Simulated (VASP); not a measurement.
Here is the system:

```yaml
crystal:
  lattice:
    - [0.00000, 2.41689, 2.41689]
    - [2.41689, 0.00000, 2.41689]
    - [2.41689, 2.41689, 0.00000]
  atoms:
    - { symbol: Ru, position: [0.00000, 0.00000, 0.00000] }
    - { symbol: S, position: [0.50000, 0.50000, 0.50000] }
```

Level of theory: PBEsol GGA, VASP's PBE PAW potentials (set 64) (plane waves; VASP). Settings: no spin polarisation (magnetic order was not tried), 400 eV cut-off, 15×15×15 Γ-centred mesh, tetrahedra with Blöchl corrections, potentials Ru_pv S.

Tabulate the total density of states (states/eV per cell) against energy (eV; zero at the valence-band maximum or, without a gap, the Fermi level).

```
E (eV)  DOS (states/eV)
------  ---------------
-9.98              0.00
-9.62              0.00
-9.26              0.00
-8.90              0.00
-8.66              0.00
-8.30              0.11
-7.94              0.38
-7.58              0.76
-7.22              1.32
-6.86              1.36
-6.50              1.02
-6.14              2.05
-5.90              3.24
-5.54              2.53
-5.18              1.65
-4.82              1.16
-4.46              0.86
-4.10              0.54
-3.74              0.20
-3.38              0.22
-3.14              0.30
-2.78              0.50
-2.42              0.93
-2.06              1.18
-1.70              1.48
-1.34              2.04
-0.98              1.94
-0.62              2.71
-0.38              0.97
-0.02              7.19
0.34               1.43
0.70               1.14
1.06               1.15
1.42               0.95
1.78               0.95
2.14               0.91
2.38               0.85
2.74               0.75
3.10               0.68
3.46               0.62
```
Within 2 eV below the Fermi level the largest weight inside VASP's projection spheres is Ru d.

The structure was generated: RuS was put into the rock salt type (Fm-3m), which need not be its known phase. It was relaxed first, which changed the volume by -29 %.
